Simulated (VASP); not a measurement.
# HfInPd (HfInPd in the AlB2 type) (P-6m2) in VASP: a series of runs

The runs below take HfInPd (HfInPd in the AlB2 type) through single point, with PBE.

All numbers are computed with VASP 6.6.1; they aren't measurements. Logs are shortened: lines on timing, memory, paths and dates and some standing lists are left out, and cuts for length are marked.

## (1) The cell of the first run

It takes space group P-6m2 (No. 187, hexagonal). The conventional cell has a = 4.690 Å, b = 4.690 Å, c = 3.049 Å, α = 90.00°, β = 90.00°, γ = 120.00°. Hf (site symmetry -6m2) has 2 Hf at 3.05 Å and 6 Pd at 3.11 Å and 6 In at 3.11 Å within 4.0 Å. In (site symmetry -6m2) has 3 Pd at 2.71 Å and 2 In at 3.05 Å and 6 Hf at 3.11 Å within 3.6 Å. Within 3.6 Å of Pd (site symmetry -6m2) lie 3 In at 2.71 Å and 2 Pd at 3.05 Å and 6 Hf at 3.11 Å.

## (2) Single point, PBE

INCAR reads:

```
SYSTEM = HfInPd
  PREC = Accurate
  ENCUT = 520
  EDIFF = 1E-6
  ISMEAR = 1
  SIGMA = 0.2
  LREAL = .False.
  LASPH = .True.
  NELM = 100
  ALGO = Normal
  ISIF = 2
  LWAVE = .False.
  LCHARG = .True.
  GGA = PE
  LELF = .True.
  LVHAR = .True.
  NBANDS = 24
```

KPOINTS reads:

```
Automatic mesh
0
Gamma
  6 6 10
  0 0 0
```

POSCAR reads:

```
HfInPd
1.0
    4.6898601361      0.0000032917      0.0000000000
   -2.3449329187      4.0615363722      0.0000000000
    0.0000000000      0.0000000000      3.0486445334
Hf In Pd
1 1 1
Direct
    0.0000000000      0.0000000000      0.0000000000
    0.3333333333      0.6666666667      0.5000000000
    0.6666666667      0.3333333333      0.5000000000
```

Potentials or basis: VASP PAW PBE potentials, release 64 (Hf_pv, In_d, Pd).

Started as:

```bash
$ cat potpaw_PBE.64/Hf_pv/POTCAR potpaw_PBE.64/In_d/POTCAR potpaw_PBE.64/Pd/POTCAR > POTCAR
$ mpirun -np 1 vasp_std > vasp.out
```

OUTCAR:

```text
SYSTEM = HfInPd
   PREC = Accurate
   ENCUT = 520
   EDIFF = 1E-6
   ISMEAR = 1
   LREAL = .False.
   LASPH = .True.
   NELM = 100
   ISIF = 2
   GGA = PE

 ion  position               nearest neighbor table
   1  0.000  0.000  0.000-   2 3.11   3 3.11   2 3.11   3 3.11   2 3.11   2 3.11   3 3.11   3 3.11
                             3 3.11   3 3.11   2 3.11   2 3.11
   2  0.333  0.667  0.500-   3 2.71   3 2.71   3 2.71   1 3.11   1 3.11   1 3.11   1 3.11   1 3.11
                             1 3.11
   3  0.667  0.333  0.500-   2 2.71   2 2.71   2 2.71   1 3.11   1 3.11   1 3.11   1 3.11   1 3.11
                             1 3.11

  LATTYP: Found a hexagonal cell.
 ALAT       =     4.6898601361
 C/A-ratio  =     0.6500502030

  Lattice vectors:

 A1 = (   4.6898601361,   0.0000032917,   0.0000000000)
 A2 = (  -2.3449329187,   4.0615363722,   0.0000000000)
 A3 = (   0.0000000000,   0.0000000000,   3.0486445334)

Analysis of symmetry for initial positions (statically):
=====================================================================
 Subroutine PRICEL returns:
 Original cell was already a primitive cell.

 Routine SETGRP: Setting up the symmetry group for a
 hexagonal supercell.

 Subroutine GETGRP returns: Found 12 space group operations
 (whereof 12 operations were pure point group operations)
 out of a pool of 24 trial point group operations.

The static configuration has the point symmetry D_3h.

Analysis of symmetry for dynamics (positions and initial velocities):
=====================================================================
 Subroutine PRICEL returns:
 Original cell was already a primitive cell.

 Routine SETGRP: Setting up the symmetry group for a
 hexagonal supercell.

 Subroutine GETGRP returns: Found 12 space group operations
 (whereof 12 operations were pure point group operations)
 out of a pool of 24 trial point group operations.

The dynamic configuration has the point symmetry D_3h.

 Subroutine INISYM returns: Found 12 space group operations
 (whereof 12 operations are pure point group operations),
 and found     1 'primitive' translations

----------------------------------------------------------------------------------------

                                     Primitive cell

  volume of cell :      58.0707

  direct lattice vectors                    reciprocal lattice vectors
     4.689860136  0.000003292  0.000000000     0.213225889  0.123106224  0.000000000
    -2.344932919  4.061536372  0.000000000    -0.000000173  0.246212148  0.000000000
     0.000000000  0.000000000  3.048644533     0.000000000  0.000000000  0.328014627

  length of vectors
     4.689860136  4.689860136  3.048644533     0.246212148  0.246212148  0.328014627

  position of ions in fractional coordinates (direct lattice)
     0.000000000  0.000000000  0.000000000
     0.333333333  0.666666667  0.500000000
     0.666666667  0.333333333  0.500000000

  ion indices of the primitive-cell ions
   primitive index   ion index
                 1           1
                 2           2
                 3           3

----------------------------------------------------------------------------------------

 KPOINTS: Automatic mesh

Automatic generation of k-mesh.
 Grid dimensions read from file:
 generate k-points for:    6    6   10

 Generating k-lattice:

  Cartesian coordinates                     Fractional coordinates (reciprocal lattice)
     0.035537648  0.020517704  0.000000000     0.166666667 -0.000000000  0.000000000
    -0.000000029  0.041035358  0.000000000     0.000000000  0.166666667  0.000000000
     0.000000000  0.000000000  0.032801463     0.000000000  0.000000000  0.100000000

  Length of vectors
     0.041035358  0.041035358  0.032801463

  Shift w.r.t. Gamma in fractional coordinates (k-lattice)
     0.000000000  0.000000000  0.000000000

 Subroutine IBZKPT returns following result:
 ===========================================

 Found     42 irreducible k-points:

 Following reciprocal coordinates:
            Coordinates               Weight
  0.000000  0.000000  0.000000      1.000000
  0.166667  0.000000  0.000000      6.000000
  0.333333  0.000000  0.000000      6.000000
  0.500000  0.000000  0.000000      3.000000
  0.166667  0.166667  0.000000      6.000000
  0.333333  0.166667  0.000000     12.000000
[... 16 lines left out ...]
  0.166667  0.000000  0.300000     12.000000
  0.333333  0.000000  0.300000     12.000000
 [... further k-points ...]
   k-points           NKPTS =     42   k-points in BZ     NKDIM =     42   number of bands    NBANDS=     24
   number of dos      NEDOS =    301   number of ions     NIONS =      3
   total plane-waves  NPLWV =  31104
   dimension x,y,z NGX =    36 NGY =   36 NGZ =   24
   dimension x,y,z NGXF=    72 NGYF=   72 NGZF=   48
   ions per type =               1   1   1
   NGX,Y,Z   is equivalent  to a cutoff of  12.76, 12.76, 13.09 a.u.
   NGXF,Y,Z  is equivalent  to a cutoff of  25.52, 25.52, 26.17 a.u.
 SYSTEM =  HfInPd
   PREC   = accura    normal or accurate (medium, high low for compatibility)
   ISTART =      0    job   : 0-new  1-cont  2-samecut
   ICHARG =      2    charge: 1-file 2-atom 10-const
   ISPIN  =      1    spin polarized calculation?
   LNONCOLLINEAR =      F non collinear calculations
   LSORBIT =      F    spin-orbit coupling
   LASPH  =      T    aspherical Exc in radial PAW
   ENCUT  =  520.0 eV  38.22 Ry    6.18 a.u.   8.72  8.72  5.67*2*pi/ulx,y,z
   NELM   =    100;   NELMIN=  2; NELMDL= -5     # of ELM steps
   EDIFF  = 0.1E-05   stopping-criterion for ELM
   LREAL  =      F    real-space projection
   EDIFFG = 0.1E-04   stopping-criterion for IOM
   NSW    =      0    number of steps for IOM
   IBRION =     -1    ionic relax: 0-MD 1-quasi-New 2-CG
   NFREE  =      0    steps in history (QN), initial steepest desc. (CG)
   ISIF   =      2    stress and relaxation
   ISYM   =      2    0-nonsym 1-usesym 2-fastsym
   POTIM  = 0.5000    time-step for ionic-motion
   TEBEG  =    0.0;   TEEND  =   0.0 temperature during run
   PSTRESS=    0.0 pullay stress
   NELECT =      33.0000    total number of electrons
   NUPDOWN=      -1.0000    fix difference up-down
   EMIN   =  10.00;   EMAX   =-10.00  energy-range for DOS
   EFERMI =   0.00;   METHOD = LEGACY
   ISMEAR =     1;   SIGMA  =   0.20  broadening in eV -4-tet -1-fermi 0-gaus
   EFERMI_NEDOS =   21; number of points for ismear=-14 and -15
   IALGO  =     38    algorithm
   IMIX   =      4    mixing-type and parameters
     AMIX     =   0.40;   BMIX     =  1.00
     AMIX_MAG =   1.60;   BMIX_MAG =  1.00
  volume/ion in A,a.u.               =      19.36       130.63
  Fermi-wavevector in a.u.,A,eV,Ry     =   1.356002  2.562473 25.017605  1.838742
  Thomas-Fermi vector in A             =   2.483042
   LORBIT       =      0    0 simple, 1 ext, 2 COOP (PROOUT), +10 PAW based schemes
   GGA     = PE    functional components
   LHFCALC =     F    Hartree Fock is set to
   AEXX    =    0.0000 exact exchange contribution
   IVDW    =     0    specifies the selected vdW correction
   LEPSILON=     F    determine dielectric tensor
   LRPA    =     F    only Hartree local field effects (RPA)
 non-spin polarized calculation
 Methfessel and Paxton  Order N= 1 SIGMA  =   0.20
  energy-cutoff  :      520.00
  volume of cell :       58.07
 maximum number of plane-waves:      1589
 NGX is ok and might be reduce to    36
   NGX = 17   NGY = 17   NGZ = 11

 number of electron      32.9999997 magnetization

 Free energy of the ion-electron system (eV)
  ---------------------------------------------------
  ext. energy  EPLUGINS =         0.00000000
  ---------------------------------------------------
  free energy    TOTEN  =       -18.93816836 eV

  energy without entropy =      -18.92583320  energy(sigma->0) =      -18.93405664

 E-fermi :   8.1124     XC(G=0): -11.7996

 val. band max:        8.1065986065   @ k =   0.3333   0.0000   0.5000
 cond. band min:       8.1338891610   @ k =   0.1667   0.0000   0.4000
 fundamental gap:      0.0272905545
 Fermi energy:         8.1123756287

 k-point     1 :       0.0000    0.0000    0.0000
  band No.  band energies     occupation
      1     -23.1439      2.00000
      2     -23.1439      2.00000
      3     -22.6146      2.00000
      4      -6.5668      2.00000
      5      -6.1449      2.00000
      6      -6.1449      2.00000
[... 16 lines left out ...]
     23      15.6480      0.00000
     24      15.7082      0.00000

 k-point     2 :       0.1667    0.0000    0.0000
  band No.  band energies     occupation
      1     -23.1463      2.00000
      2     -23.1442      2.00000
      3     -22.6147      2.00000
      4      -6.5629      2.00000
      5      -6.1584      2.00000
      6      -6.1472      2.00000
[... 16 lines left out ...]
     23      15.8127      0.00000
     24      16.4630      0.00000

 k-point     3 :       0.3333    0.0000    0.0000
  band No.  band energies     occupation
      1     -23.1510      2.00000
      2     -23.1448      2.00000
      3     -22.6148      2.00000
      4      -6.5552      2.00000
      5      -6.1872      2.00000
      6      -6.1517      2.00000
[... 16 lines left out ...]
     23      16.4860      0.00000
     24      18.0173      0.00000

 k-point     4 :       0.5000    0.0000    0.0000
  band No.  band energies     occupation
      1     -23.1533      2.00000
      2     -23.1451      2.00000
      3     -22.6149      2.00000
      4      -6.5513      2.00000
      5      -6.2024      2.00000
      6      -6.1539      2.00000
[... 16 lines left out ...]
     23      18.2165      0.00000
     24      18.5965      0.00000

 k-point     5 :       0.1667    0.1667    0.0000
  band No.  band energies     occupation
      1     -23.1493      2.00000
      2     -23.1451      2.00000
      3     -22.6148      2.00000
      4      -6.5571      2.00000
      5      -6.1769      2.00000
      6      -6.1538      2.00000
[... 451 lines left out ...]
 k-point    22 :       0.0000    0.0000    0.3000
  band No.  band energies     occupation
      1     -23.1009      2.00000
      2     -23.1009      2.00000
      3     -23.0057      2.00000
      4      -6.2386      2.00000
      5      -6.2386      2.00000
      6      -6.1690      2.00000
[... 16 lines left out ...]
     23      14.1938      0.00000
     24      15.5005      0.00000

 k-point    23 :       0.1667    0.0000    0.3000
  band No.  band energies     occupation
      1     -23.1027      2.00000
      2     -23.1014      2.00000
      3     -23.0052      2.00000
      4      -6.2405      2.00000
      5      -6.2374      2.00000
      6      -6.1680      2.00000
[... 16 lines left out ...]
     23      13.8029      0.00000
     24      14.8176      0.00000

 k-point    24 :       0.3333    0.0000    0.3000
  band No.  band energies     occupation
      1     -23.1062      2.00000
      2     -23.1024      2.00000
      3     -23.0044      2.00000
      4      -6.2443      2.00000
      5      -6.2349      2.00000
      6      -6.1652      2.00000
[... 16 lines left out ...]
     23      14.1524      0.00000
     24      15.2765      0.00000

 [... further k-points ...]
[... 5 lines left out ...]
  --------------------------------------------------------------------------------------
  -------------------------------------------------------------------------------------
  Total       -0.1190691     -0.1190691     -0.1546310     -0.0000000      0.0000000      0.0000000
  in kB       -3.2851287     -3.2851287     -4.2662854     -0.0000000      0.0000000      0.0000000
  external PRESSURE =      -3.6121809 kB  Pullay stress =       0.0000000 kB

 VOLUME and BASIS-vectors are now :
 -----------------------------------------------------------------------------
  energy-cutoff  :      520.00
  volume of cell :       58.07
      direct lattice vectors                 reciprocal lattice vectors
     4.689860136  0.000003292  0.000000000     0.213225889  0.123106224  0.000000000
    -2.344932919  4.061536372  0.000000000    -0.000000173  0.246212148  0.000000000
     0.000000000  0.000000000  3.048644533     0.000000000  0.000000000  0.328014627

 POSITION                                       TOTAL-FORCE (eV/Angst)
 -----------------------------------------------------------------------------------
      0.00000      0.00000      0.00000        -0.000000      0.000000      0.000000
     -0.00000      2.70769      1.52432        -0.000000      0.000000      0.000000
      2.34493      1.35385      1.52432         0.000000     -0.000000      0.000000
 -----------------------------------------------------------------------------------
    total drift:                                0.000001     -0.000000     -0.000000

  FREE ENERGIE OF THE ION-ELECTRON SYSTEM (eV)
  ---------------------------------------------------
  free  energy   TOTEN  =       -18.9381683621 eV

  energy  without entropy=      -18.9258331981  energy(sigma->0) =      -18.93405664
```

It took 26 s on 1 thread of Intel Xeon Platinum 8488C (Sapphire Rapids), shared host; peak memory 0.22 GiB.

Results:

| Quantity | Value |
| --- | --- |
| Free energy | -18.9382 eV |
| Pressure | -0.4 GPa |
| Band gap on the k mesh | zero (an odd number of electrons rules out a gap without spin polarisation) |

Stress tensor (GPa, compression positive):
```
-0.33  0.00  0.00
 0.00 -0.33  0.00
 0.00  0.00 -0.43
```

Levels at points of the mesh, in eV from the Fermi level:
| k point | band 15 | band 16 | band 17 | band 18 | band 19 | band 20 |
| --- | --- | --- | --- | --- | --- | --- |
| (0.00, 0.00, 0.00) | -1.27 | -1.24 | -1.24 | 2.56 | 3.75 | 3.75 |
| (0.50, 0.00, 0.00) | -2.28 | -0.98 | -0.71 | 1.00 | 1.45 | 3.13 |
| (0.00, 0.00, 0.50) | -0.56 | 0.70 | 0.70 | 2.20 | 2.20 | 4.26 |
| (0.50, 0.00, 0.50) | -1.72 | -1.26 | -0.21 | 0.04 | 2.23 | 2.25 |

Caveat: spin-orbit coupling is left out, which moves the levels of the heavy elements.

## (3) Single point, PBE

INCAR reads:

```
SYSTEM = HfInPd
PREC = Accurate ; ENCUT = 520
EDIFF = 1E-7 ; ISMEAR = 0
SIGMA = 0.1 ; LREAL = .FALSE.
LASPH = .TRUE. ; NELM = 60
ALGO = Normal ; ISIF = 2
LWAVE = .FALSE. ; LCHARG = .FALSE.
GGA = PE ; NBANDS = 24
```

KPOINTS reads:

```
Automatic mesh
0
G
  9 9 10
  0 0 0
```

POSCAR reads:

```
HfInPd
1.0
    4.6880392495      0.0000032904      0.0000000000
   -2.3440224743      4.0599594387      0.0000000000
    0.0000000000      0.0000000000      3.0487677074
Hf In Pd
1 1 1
Direct
    0.0000000000      0.0000000000      0.0000000000
    0.3333333333      0.6666666667      0.5000000000
    0.6666666667      0.3333333333      0.5000000000
```

Potentials or basis: VASP PAW PBE potentials, release 64 (Hf_pv, In_d, Pd).

Started as:

```bash
$ cat potpaw_PBE.64/Hf_pv/POTCAR potpaw_PBE.64/In_d/POTCAR potpaw_PBE.64/Pd/POTCAR > POTCAR
$ mpirun -np 1 vasp_std > vasp.out
```

Run time: 45 s. Hardware: 1 thread of Intel Xeon Platinum 8488C (Sapphire Rapids), shared host; peak memory 0.26 GiB.

The run converged. Its results:

```yaml
Free_energy: -18.9575 eV
Pressure: -0.4 GPa
Band_gap_on_the_k_mesh: zero (an odd number of electrons rules out a gap without spin polarisation)
```

Stress tensor (GPa, compression positive):
```
-0.34  0.00  0.00
 0.00 -0.34  0.00
 0.00  0.00 -0.41
```

Levels at points of the mesh, in eV from the Fermi level:
```csv
k point,band 15,band 16,band 17,band 18,band 19,band 20
"(0.00, 0.00, 0.00)",-1.26,-1.21,-1.21,2.59,3.76,3.76
"(0.00, 0.00, 0.50)",-0.54,0.72,0.72,2.22,2.22,4.29
```

Caveat: spin-orbit coupling is left out, which moves the levels of the heavy elements.

The gap in the log of VASP goes by the Fermi energy; the results here count the filled bands.